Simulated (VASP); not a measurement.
# Ga20As20H3N in VASP: notebook

Aim: see how the results for Ga20As20H3N move with the level of theory and the settings. Levels: PBE+D3(BJ), optB86b-vdW, rev-vdW-DF2. Tasks: single point.

All numbers are computed with VASP 6.6.1; they aren't measurements. Logs are shortened: lines on timing, memory, paths and dates and some standing lists are left out, and cuts for length are marked.

### Step 1. The structure

The cell holds a slab with vacuum, 44 atoms: a = 7.995 Å, b = 11.306 Å, c = 23.495 Å, α = 90.00°, β = 90.00°, γ = 90.00°.

The cell was built by a generator and needn't be a form met in nature.

### Step 2. Single point, PBE+D3(BJ)

File INCAR:

```
SYSTEM = Ga20As20H3N
PREC = Accurate ; ENCUT = 400
EDIFF = 1E-7 ; ISMEAR = 0
SIGMA = 0.03 ; LREAL = Auto
LASPH = .TRUE. ; NELM = 60
ALGO = Fast ; ISIF = 2
LWAVE = .FALSE. ; LCHARG = .FALSE.
GGA = PE ; IVDW = 12
NBANDS = 212 ; ISYM = 0
```

File KPOINTS:

```
regular mesh
0
G
  3 2 1
  0 0 0
```

File POSCAR:

```
Ga20As20H3N
1.0
    7.9945492681      0.0000000000      0.0000000000
    0.0000000000     11.3060000000      0.0000000000
    0.0000000000      0.0000000000     23.4945492681
Ga As N H
20 20 1 3
Direct
    0.0000000000      0.0000000000      0.1064000000
    0.7496000000      0.2236000000      0.1988000000
    0.2508000000      0.2225000000      0.1992000000
    0.5000000000      0.0000000000      0.1064000000
    0.5004000000      0.9716000000      0.2745000000
    0.2554000000      0.2204000000      0.3718000000
    0.7437000000      0.2175000000      0.3701000000
    0.0001000000      0.9717000000      0.2747000000
    0.9995000000      0.0062000000      0.4304000000
    0.5012000000      0.0071000000      0.4312000000
    0.0000000000      0.5000000000      0.1064000000
    0.7502000000      0.7228000000      0.1993000000
    0.2496000000      0.7229000000      0.1986000000
    0.5000000000      0.5000000000      0.1064000000
    0.5009000000      0.4693000000      0.2761000000
    0.2510000000      0.7244000000      0.3660000000
    0.7495000000      0.7132000000      0.3723000000
    0.9991000000      0.4708000000      0.2750000000
    0.9791000000      0.4996000000      0.4317000000
    0.5261000000      0.4677000000      0.4545000000
    0.0006000000      0.3489000000      0.1872000000
    0.4997000000      0.3497000000      0.1873000000
    0.7500000000      0.1250000000      0.1064000000
    0.2500000000      0.1250000000      0.1064000000
    0.5011000000      0.3505000000      0.3643000000
    0.9977000000      0.3418000000      0.3617000000
    0.2503000000      0.0977000000      0.2837000000
    0.7499000000      0.0969000000      0.2824000000
    0.7511000000      0.1111000000      0.4631000000
    0.2497000000      0.1093000000      0.4633000000
    0.9999000000      0.8492000000      0.1870000000
    0.4999000000      0.8488000000      0.1870000000
    0.7500000000      0.6250000000      0.1064000000
    0.2500000000      0.6250000000      0.1064000000
    0.5044000000      0.8454000000      0.3621000000
    0.9965000000      0.8443000000      0.3617000000
    0.2506000000      0.5956000000      0.2818000000
    0.7495000000      0.5963000000      0.2832000000
    0.7503000000      0.6151000000      0.4667000000
    0.2562000000      0.5855000000      0.4471000000
    0.4974000000      0.3748000000      0.5201000000
    0.4123000000      0.3079000000      0.5148000000
    0.6063000000      0.3359000000      0.5332000000
    0.2303000000      0.6662000000      0.4983000000
```

Potentials or basis: VASP PAW PBE potentials, release 64 (Ga_d, As, N, H).

Started as:

```sh
> cat potpaw_PBE.64/Ga_d/POTCAR potpaw_PBE.64/As/POTCAR potpaw_PBE.64/N/POTCAR potpaw_PBE.64/H/POTCAR > POTCAR
> mpirun -np 8 vasp_std > vasp.out
```

OUTCAR:

```text
SYSTEM = Ga20As20H3N
   PREC = Accurate
   ENCUT = 400
   EDIFF = 1E-7
   ISMEAR = 0
   LREAL = Auto
   LASPH = .TRUE.
   NELM = 60
   ISIF = 2
   GGA = PE
   IVDW = 12
   ISYM = 0
 IVDW          = 12

 ion  position               nearest neighbor table
   1  0.000  0.000  0.106-  23 2.45  24 2.45  31 2.55
   2  0.750  0.224  0.199-  28 2.43  23 2.44  22 2.47  21 2.47
   3  0.251  0.222  0.199-  27 2.44  24 2.44  22 2.47  21 2.47
   4  0.500  0.000  0.106-  23 2.45  24 2.45  32 2.55
   5  0.500  0.972  0.275-  28 2.45  27 2.47  32 2.48  35 2.50
   6  0.255  0.220  0.372-  25 2.46  26 2.49  30 2.49  27 2.49
   7  0.744  0.218  0.370-  25 2.46  28 2.47  26 2.48  29 2.49
   8  0.000  0.972  0.275-  28 2.46  27 2.46  31 2.48  36 2.50
   9  0.999  0.006  0.430-  29 2.44  36 2.44  30 2.44
  10  0.501  0.007  0.431-  29 2.44  30 2.44  35 2.45
  11  0.000  0.500  0.106-  33 2.45  34 2.45  21 2.55
  12  0.750  0.723  0.199-  38 2.44  33 2.45  31 2.47  32 2.47
  13  0.250  0.723  0.199-  37 2.43  34 2.43  31 2.47  32 2.47
  14  0.500  0.500  0.106-  33 2.45  34 2.45  22 2.55
  15  0.501  0.469  0.276-  38 2.46  37 2.46  25 2.47  22 2.49
  16  0.251  0.724  0.366-  35 2.45  36 2.45  37 2.46  40 2.47
  17  0.749  0.713  0.372-  38 2.48  35 2.48  39 2.48  36 2.48
  18  0.999  0.471  0.275-  38 2.46  37 2.46  21 2.48  26 2.51
  19  0.979  0.500  0.432-  39 2.39  26 2.43  40 2.45
  20  0.526  0.468  0.455-  41 1.88  39 2.46  25 2.51  40 2.54
  21  0.001  0.349  0.187-   2 2.47   3 2.47  18 2.48  11 2.55
  22  0.500  0.350  0.187-   2 2.47   3 2.47  15 2.49  14 2.55
  23  0.750  0.125  0.106-   2 2.44   1 2.45   4 2.45
  24  0.250  0.125  0.106-   3 2.44   1 2.45   4 2.45
  25  0.501  0.350  0.364-   7 2.46   6 2.46  15 2.47  20 2.51
  26  0.998  0.342  0.362-  19 2.43   7 2.48   6 2.49  18 2.51
  27  0.250  0.098  0.284-   3 2.44   8 2.46   5 2.47   6 2.49
  28  0.750  0.097  0.282-   2 2.43   5 2.45   8 2.46   7 2.47
  29  0.751  0.111  0.463-  10 2.44   9 2.44   7 2.49
  30  0.250  0.109  0.463-  10 2.44   9 2.44   6 2.49
  31  1.000  0.849  0.187-  13 2.47  12 2.47   8 2.48   1 2.55
  32  0.500  0.849  0.187-  13 2.47  12 2.47   5 2.48   4 2.55
  33  0.750  0.625  0.106-  12 2.45  11 2.45  14 2.45
  34  0.250  0.625  0.106-  13 2.43  11 2.45  14 2.45
  35  0.504  0.845  0.362-  10 2.45  16 2.45  17 2.48   5 2.50
  36  0.996  0.844  0.362-   9 2.44  16 2.45  17 2.48   8 2.50
  37  0.251  0.596  0.282-  13 2.43  16 2.46  18 2.46  15 2.46
  38  0.749  0.596  0.283-  12 2.44  18 2.46  15 2.46  17 2.48
  39  0.750  0.615  0.467-  19 2.39  20 2.46  17 2.48
  40  0.256  0.586  0.447-  44 1.52  19 2.45  16 2.47  20 2.54
  41  0.497  0.375  0.520-  43 1.02  42 1.02  20 1.88
  42  0.412  0.308  0.515-  41 1.02
  43  0.606  0.336  0.533-  41 1.02
  44  0.230  0.666  0.498-  40 1.52

IMPORTANT INFORMATION: All symmetrisations will be switched off!
NOSYMM: (Re-)initialisation of all symmetry stuff for point group C_1.

----------------------------------------------------------------------------------------

                                     Primitive cell

  volume of cell :    2123.5871

  direct lattice vectors                    reciprocal lattice vectors
     7.994549268  0.000000000  0.000000000     0.125085226  0.000000000  0.000000000
     0.000000000 11.306000000  0.000000000     0.000000000  0.088448611  0.000000000
     0.000000000  0.000000000 23.494549268     0.000000000  0.000000000  0.042563064

  length of vectors
     7.994549268 11.306000000 23.494549268     0.125085226  0.088448611  0.042563064

  position of ions in fractional coordinates (direct lattice)
     0.000000000  0.000000000  0.106400000
     0.749600000  0.223600000  0.198800000
     0.250800000  0.222500000  0.199200000
     0.500000000  0.000000000  0.106400000
     0.500400000  0.971600000  0.274500000
     0.255400000  0.220400000  0.371800000
[... 36 lines left out ...]
     0.606300000  0.335900000  0.533200000
     0.230300000  0.666200000  0.498300000

  ion indices of the primitive-cell ions
   primitive index   ion index
                 1           1
                 2           2
                 3           3
                 4           4
                 5           5
                 6           6
[... 36 lines left out ...]
                43          43
                44          44

----------------------------------------------------------------------------------------

 KPOINTS: regular mesh

Automatic generation of k-mesh.
 Grid dimensions read from file:
 generate k-points for:    3    2    1

 Generating k-lattice:

  Cartesian coordinates                     Fractional coordinates (reciprocal lattice)
     0.041695075  0.000000000  0.000000000     0.333333333  0.000000000  0.000000000
     0.000000000  0.044224306  0.000000000     0.000000000  0.500000000  0.000000000
     0.000000000  0.000000000  0.042563064     0.000000000  0.000000000  1.000000000

  Length of vectors
     0.041695075  0.044224306  0.042563064

  Shift w.r.t. Gamma in fractional coordinates (k-lattice)
     0.000000000  0.000000000  0.000000000

 Subroutine IBZKPT returns following result:
 ===========================================

 Found      4 irreducible k-points:

 Following reciprocal coordinates:
            Coordinates               Weight
  0.000000  0.000000  0.000000      1.000000
  0.333333  0.000000  0.000000      2.000000
  0.000000  0.500000  0.000000      1.000000
  0.333333  0.500000  0.000000      2.000000
   k-points           NKPTS =      4   k-points in BZ     NKDIM =      4   number of bands    NBANDS=    216
   number of dos      NEDOS =    301   number of ions     NIONS =     44
   total plane-waves  NPLWV = 691200
   dimension x,y,z NGX =    54 NGY =   80 NGZ =  160
   dimension x,y,z NGXF=   108 NGYF=  160 NGZF=  320
   ions per type =              20  20   1   3
   NGX,Y,Z   is equivalent  to a cutoff of  11.23, 11.76, 11.32 a.u.
   NGXF,Y,Z  is equivalent  to a cutoff of  22.46, 23.53, 22.64 a.u.
 SYSTEM =  Ga20As20H3N
   PREC   = accura    normal or accurate (medium, high low for compatibility)
   ISTART =      0    job   : 0-new  1-cont  2-samecut
   ICHARG =      2    charge: 1-file 2-atom 10-const
   ISPIN  =      1    spin polarized calculation?
   LNONCOLLINEAR =      F non collinear calculations
   LSORBIT =      F    spin-orbit coupling
   LASPH  =      T    aspherical Exc in radial PAW
   ENCUT  =  400.0 eV  29.40 Ry    5.42 a.u.  13.04 18.44 38.31*2*pi/ulx,y,z
   NELM   =     60;   NELMIN=  2; NELMDL= -5     # of ELM steps
   EDIFF  = 0.1E-06   stopping-criterion for ELM
   LREAL  =      T    real-space projection
   EDIFFG = 0.1E-05   stopping-criterion for IOM
   NSW    =      0    number of steps for IOM
   IBRION =     -1    ionic relax: 0-MD 1-quasi-New 2-CG
   NFREE  =      0    steps in history (QN), initial steepest desc. (CG)
   ISIF   =      2    stress and relaxation
   ISYM   =      0    0-nonsym 1-usesym 2-fastsym
   POTIM  = 0.5000    time-step for ionic-motion
   TEBEG  =    0.0;   TEEND  =   0.0 temperature during run
   PSTRESS=    0.0 pullay stress
   NELECT =     368.0000    total number of electrons
   NUPDOWN=      -1.0000    fix difference up-down
   EMIN   =  10.00;   EMAX   =-10.00  energy-range for DOS
   EFERMI =   0.00;   METHOD = LEGACY
   ISMEAR =     0;   SIGMA  =   0.03  broadening in eV -4-tet -1-fermi 0-gaus
   EFERMI_NEDOS =   21; number of points for ismear=-14 and -15
   IALGO  =     68    algorithm
   IMIX   =      4    mixing-type and parameters
     AMIX     =   0.40;   BMIX     =  1.00
     AMIX_MAG =   1.60;   BMIX_MAG =  1.00
  volume/ion in A,a.u.               =      48.26       325.70
  Fermi-wavevector in a.u.,A,eV,Ry     =   0.912713  1.724777 11.334257  0.833044
  Thomas-Fermi vector in A             =   2.037140
   LORBIT       =      0    0 simple, 1 ext, 2 COOP (PROOUT), +10 PAW based schemes
   GGA     = PE    functional components
   LHFCALC =     F    Hartree Fock is set to
   AEXX    =    0.0000 exact exchange contribution
   IVDW    =    12    specifies the selected vdW correction
   LEPSILON=     F    determine dielectric tensor
   LRPA    =     F    only Hartree local field effects (RPA)
 non-spin polarized calculation
 RMM-DIIS sequential band-by-band and
 Gauss-broadening in eV      SIGMA  =   0.03
  energy-cutoff  :      400.00
  volume of cell :     2123.59
 maximum number of plane-waves:     38616
 NGX is ok and might be reduce to    54
   NGX = 27   NGY = 37   NGZ = 77

 number of electron     367.9999922 magnetization

 Free energy of the ion-electron system (eV)
  ---------------------------------------------------
  ext. energy  EPLUGINS =         0.00000000
  ---------------------------------------------------
  free energy    TOTEN  =      -176.12698014 eV

  energy without entropy =     -176.12698014  energy(sigma->0) =     -176.12698014

 E-fermi :  -0.8335     XC(G=0):  -4.8460

 val. band max:       -0.9918609956   @ k =   0.0000   0.0000   0.0000
 cond. band min:      -0.7003452690   @ k =   0.0000   0.0000   0.0000
 fundamental gap:      0.2915157265
 Fermi energy:        -0.8335254676

 k-point     1 :       0.0000    0.0000    0.0000
  band No.  band energies     occupation
      1     -16.8719      2.00000
      2     -16.1926      2.00000
      3     -16.1146      2.00000
      4     -16.0976      2.00000
      5     -16.0604      2.00000
      6     -16.0590      2.00000
[... 188 lines left out ...]
    195       0.9516      0.00000
    196       1.0603      0.00000

 k-point     2 :       0.3333    0.0000    0.0000
  band No.  band energies     occupation
      1     -16.8718      2.00000
      2     -16.1924      2.00000
      3     -16.1145      2.00000
      4     -16.0976      2.00000
      5     -16.0594      2.00000
      6     -16.0570      2.00000
[... 188 lines left out ...]
    195       1.3886      0.00000
    196       1.4177      0.00000

 k-point     3 :       0.0000    0.5000    0.0000
  band No.  band energies     occupation
      1     -16.8718      2.00000
      2     -16.1926      2.00000
      3     -16.1146      2.00000
      4     -16.0976      2.00000
      5     -16.0609      2.00000
      6     -16.0585      2.00000
[... 188 lines left out ...]
    195       0.9873      0.00000
    196       1.0175      0.00000

 k-point     4 :       0.3333    0.5000    0.0000
  band No.  band energies     occupation
      1     -16.8719      2.00000
      2     -16.1924      2.00000
      3     -16.1145      2.00000
      4     -16.0976      2.00000
      5     -16.0596      2.00000
      6     -16.0568      2.00000
[... 188 lines left out ...]
    195       1.3899      0.00000
    196       1.4180      0.00000
 [bands above 196 left out]

------------------------ aborting loop because EDIFF is reached ----------------------------------------

 Edisp (eV)  -10.08498

 E8    (eV) :    -4.5946

  FORCE on cell =-STRESS in cart. coord.  units (eV):
  Direction    XX          YY          ZZ          XY          YZ          ZX
  --------------------------------------------------------------------------------------
  -------------------------------------------------------------------------------------
  Total      -2.86944    -8.12319    -0.92601     0.13714     0.12322     0.03375
  in kB      -2.16490    -6.12868    -0.69865     0.10347     0.09296     0.02546
  external pressure =       -3.00 kB  Pullay stress =        0.00 kB

 VOLUME and BASIS-vectors are now :
 -----------------------------------------------------------------------------
  energy-cutoff  :      400.00
  volume of cell :     2123.59
      direct lattice vectors                 reciprocal lattice vectors
     7.994549268  0.000000000  0.000000000     0.125085226  0.000000000  0.000000000
     0.000000000 11.306000000  0.000000000     0.000000000  0.088448611  0.000000000
     0.000000000  0.000000000 23.494549268     0.000000000  0.000000000  0.042563064

 POSITION                                       TOTAL-FORCE (eV/Angst)
 -----------------------------------------------------------------------------------
      0.00000      0.00000      2.49982        -0.005347      0.381675      1.269998
      5.99271      2.52802      4.67072        -0.003880      0.005127      0.014772
      2.00503      2.51558      4.68011         0.000581      0.000366      0.011596
      3.99727      0.00000      2.49982         0.004119      0.385293      1.271658
      4.00047     10.98491      6.44925        -0.003750      0.005902      0.003455
      2.04181      2.49184      8.73527         0.001615     -0.004107     -0.015028
[... 36 lines left out ...]
      4.84710      3.79769     12.52729         0.072758     -0.021412      0.031632
      1.84114      7.53206     11.70733        -0.011889      0.053505      0.077105
 -----------------------------------------------------------------------------------
    total drift:                               -0.012750     -0.010171     -0.041634

  FREE ENERGIE OF THE ION-ELECTRON SYSTEM (eV)
  ---------------------------------------------------
  free  energy   TOTEN  =      -186.2119558991 eV

  energy  without entropy=     -186.2119558991  energy(sigma->0) =     -186.21195590
```

Wall time 8.9 min (8 MPI ranks of Intel Xeon Platinum 8488C (Sapphire Rapids), shared host); peak memory 0.53 GiB.

Results:

```yaml
Free_energy: -186.2120 eV
Largest_force: 1.433 eV/Å
Band_gap_on_the_k_mesh: 0.29 eV, direct
Dispersion_energy_per_atom: -0.229 eV
```

Forces on the atoms (eV/Å):
```
Ga  -0.005  0.382  1.270
Ga  -0.004  0.005  0.015
Ga   0.001  0.000  0.012
Ga   0.004  0.385  1.272
Ga  -0.004  0.006  0.003
Ga   0.002 -0.004 -0.015
Ga   0.001 -0.003  0.007
Ga   0.003  0.004  0.014
Ga   0.003 -0.007 -0.005
Ga  -0.005 -0.001  0.005
Ga   0.010  0.380  1.283
Ga  -0.002  0.001 -0.004
Ga   0.002  0.003  0.008
Ga  -0.007  0.368  1.294
Ga  -0.001 -0.007  0.002
Ga   0.003  0.000  0.016
Ga   0.002 -0.006  0.005
Ga   0.001  0.003  0.008
Ga  -0.003 -0.001  0.009
Ga  -0.005 -0.005  0.025
As  -0.003 -0.005 -0.017
As   0.004 -0.004 -0.001
As  -0.001 -0.385 -1.318
As   0.003 -0.372 -1.283
As  -0.004  0.006 -0.010
As  -0.004 -0.009 -0.003
As  -0.001 -0.006  0.004
As   0.004 -0.004 -0.012
As   0.000  0.016  0.030
As   0.000  0.012  0.034
As   0.000 -0.008 -0.007
As  -0.001 -0.004 -0.012
As   0.005 -0.360 -1.258
As  -0.005 -0.387 -1.379
As   0.000 -0.006 -0.011
As  -0.003  0.001 -0.015
As  -0.001 -0.004 -0.007
As  -0.001  0.002  0.004
As  -0.004  0.015  0.028
As   0.024 -0.054 -0.065
N   -0.011  0.062 -0.030
H   -0.057 -0.039 -0.005
H    0.073 -0.021  0.032
H   -0.012  0.054  0.077
```

Caveat: the cutoff is under 1.25 times the usual one of these potentials, so pressure, stress and relaxed cells hold a basis-set (Pulay) error. PBE gaps usually lie below the measured ones, often by a third to a half.

### Step 3. Single point, optB86b-vdW

INCAR: that of step 2 with these lines changed.

```diff
@@ -7,3 +7,5 @@
 LWAVE = .FALSE. ; LCHARG = .FALSE.
-GGA = PE ; IVDW = 12
-NBANDS = 212 ; ISYM = 0
+GGA = MK ; LUSE_VDW = .TRUE.
+AGGAC = 0.0 ; PARAM1 = 0.1234
+PARAM2 = 1.0 ; NBANDS = 212
+ISYM = 0
```

KPOINTS is that of step 2.

POSCAR is that of step 2.

Potentials or basis: VASP PAW PBE potentials, release 64 (Ga_d, As, N, H).

Started as:

```sh
> cat potpaw_PBE.64/Ga_d/POTCAR potpaw_PBE.64/As/POTCAR potpaw_PBE.64/N/POTCAR potpaw_PBE.64/H/POTCAR > POTCAR
> mpirun -np 8 vasp_std > vasp.out
```

Wall time 13 min (8 MPI ranks of Intel Xeon Platinum 8488C (Sapphire Rapids), shared host); peak memory 0.97 GiB.

The run converged. Its results:

```
Free energy            : -75.8713 eV
Largest force          : 1.432 eV/Å
Band gap on the k mesh : 0.24 eV, direct
```

Forces in eV/Å, atoms in the order of the input:
```
Ga  -0.005  0.378  1.203
Ga  -0.004  0.003  0.000
Ga   0.001 -0.002 -0.005
Ga   0.004  0.382  1.204
Ga  -0.003  0.004  0.001
Ga   0.001 -0.010  0.009
Ga   0.001 -0.009  0.027
Ga   0.003  0.002  0.012
Ga   0.004 -0.004  0.033
Ga  -0.006  0.001  0.045
Ga   0.009  0.376  1.214
Ga  -0.002 -0.002 -0.019
Ga   0.001  0.000 -0.010
Ga  -0.007  0.365  1.228
Ga  -0.001 -0.008 -0.003
Ga   0.001 -0.001  0.035
Ga   0.006 -0.011  0.027
Ga   0.001  0.003  0.004
Ga  -0.003 -0.002  0.052
Ga  -0.002  0.001  0.072
As  -0.001 -0.013 -0.037
As   0.003 -0.012 -0.022
As  -0.001 -0.367 -1.323
As   0.004 -0.353 -1.289
As  -0.005  0.006  0.008
As  -0.005 -0.016  0.010
As  -0.001 -0.006  0.014
As   0.003 -0.006 -0.005
As   0.010  0.013  0.057
As  -0.013  0.006  0.059
As  -0.001 -0.016 -0.027
As   0.000 -0.013 -0.032
As   0.005 -0.342 -1.264
As  -0.005 -0.369 -1.384
As   0.004 -0.013 -0.001
As  -0.009 -0.011 -0.004
As   0.000 -0.006  0.004
As  -0.002  0.000  0.011
As  -0.013  0.016  0.068
As   0.038 -0.125 -0.116
N   -0.023  0.187 -0.111
H   -0.132 -0.094  0.005
H    0.166 -0.051  0.087
H   -0.022  0.120  0.164
```

Levels at points of the mesh, in eV from the valence-band top:
| k point | band 181 | band 182 | band 183 | band 184 | band 185 | band 186 | band 187 | band 188 |
| --- | --- | --- | --- | --- | --- | --- | --- | --- |
| (0.00, 0.00, 0.00) | -0.54 | -0.54 | -0.35 | 0.00 | 0.24 | 0.54 | 0.66 | 0.77 |
| (0.00, 0.50, 0.00) | -0.52 | -0.47 | -0.46 | -0.46 | 0.60 | 0.61 | 0.92 | 0.92 |

Caveat: the cutoff is under 1.25 times the usual one of these potentials, so pressure, stress and relaxed cells hold a basis-set (Pulay) error; the PAW data sets were made with another functional, which shifts forces and pressure a little.

(Continued in part 2 of 2.)
